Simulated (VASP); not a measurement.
Input:

```cif
data_Tl2
_chemical_formula_sum 'Tl2'
_space_group_name_H-M_alt 'P 1'
_space_group_IT_number 1
_cell_length_a 3.43596
_cell_length_b 3.43596
_cell_length_c 5.56232
_cell_angle_alpha 90.000
_cell_angle_beta 90.000
_cell_angle_gamma 120.000
loop_
_space_group_symop_operation_xyz
  'x, y, z'
loop_
_atom_site_label
_atom_site_type_symbol
_atom_site_fract_x
_atom_site_fract_y
_atom_site_fract_z
_atom_site_occupancy
Tl1 Tl 0.33333 0.66667 0.25000 1
Tl2 Tl 0.66667 0.33333 0.75000 1
```

Method: PBEsol GGA, VASP's PBE PAW potentials (set 64) (plane waves; VASP). Numerical set-up: 480 eV cut-off, 12×12×6 Γ-centred mesh, first-order Methfessel-Paxton smearing of 0.10 eV, potentials Tl_d.

Each relaxation starts from this cell; other phases were not tried. The cell is not relaxed at zero pressure at this level: it is under 0.73 GPa of compression along a and b and 0.67 GPa of tension along c (mean pressure 0.27 GPa). The changes from it therefore include the release of this stress, which lengthens a and shortens c, and are not the effect of the applied pressure alone.

### Question
The cell is relaxed at 1 GPa. What happens?

### Answer
The volume per atom goes from 28.43 to 27.96 Å³ (-1.7 %), and the cell becomes a = b = 3.4475 Å, c = 5.4324 Å, α = β = 90.00°, γ = 120.00°, space group P6_3/mmc.

### Question
The cell is relaxed at 2 GPa. What happens?

### Answer
The volume per atom goes from 28.43 to 27.33 Å³ (-3.9 %), and the cell becomes a = 3.4184 Å, b = 3.4184 Å, c = 5.4011 Å, α = 90.00°, β = 90.00°, γ = 120.00°, space group P6_3/mmc.

Failed runs are left out, and for metals the shear rows, which the mesh's noise covers.

The crystal is elemental Tl in the hcp structure.
